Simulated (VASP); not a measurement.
OSZICAR of a VASP run on HfN (rock salt):

File OSZICAR:
```
       N       E                     dE             d eps       ncg     rms          rms(c)
DAV:   1     0.443784572800E+02    0.44378E+02   -0.89398E+03  5376   0.144E+03
DAV:   2    -0.222004062767E+02   -0.66579E+02   -0.62709E+02  7104   0.282E+02
DAV:   3    -0.246964316088E+02   -0.24960E+01   -0.24588E+01  6969   0.480E+01
DAV:   4    -0.247178235756E+02   -0.21392E-01   -0.21346E-01  6499   0.442E+00
DAV:   5    -0.247181750166E+02   -0.35144E-03   -0.35089E-03  7052   0.439E-01    0.524E+01
DAV:   6    -0.217754642933E+02    0.29427E+01   -0.15240E+01  6424   0.295E+01    0.428E+01
DAV:   7    -0.217308080510E+02    0.44656E-01   -0.70972E-01  6217   0.782E+00    0.271E+01
DAV:   8    -0.217218843418E+02    0.89237E-02   -0.11958E-01  6452   0.338E+00    0.658E+00
DAV:   9    -0.217113350316E+02    0.10549E-01   -0.59426E-02  6482   0.177E+00    0.161E+00
DAV:  10    -0.217109425557E+02    0.39248E-03   -0.20424E-03  6318   0.427E-01    0.441E-01
DAV:  11    -0.217109355758E+02    0.69799E-05   -0.32552E-04  6622   0.158E-01    0.565E-02
DAV:  12    -0.217109320217E+02    0.35540E-05   -0.13820E-05  6297   0.392E-02    0.411E-02
DAV:  13    -0.217109313988E+02    0.62296E-06   -0.11714E-06  6928   0.109E-02    0.208E-03
DAV:  14    -0.217109313730E+02    0.25792E-07   -0.43692E-08  3632   0.217E-03
   1 F= -.21710931E+02 E0= -.21710704E+02  d E =-.217109E+02
```

Q: Which electronic solver shows in the log?

A: It is blocked Davidson (ALGO = Normal, or the opening steps of other solvers). The INCAR had ALGO = Normal.

Q: Can the final energy be trusted as converged?

A: The run converged. It stopped with EDIFF = 1E-7, NELM = 100, NSW = 30 and EDIFFG = -0.01 after 1 ionic step (PBE GGA, plane waves, VASP's PBE PAW potentials (set 64)).

The compound is HfN in the rock salt structure. This cell was strained or had an atom moved on purpose. The electron count is odd and the run is not spin-polarised, which forces a metal.
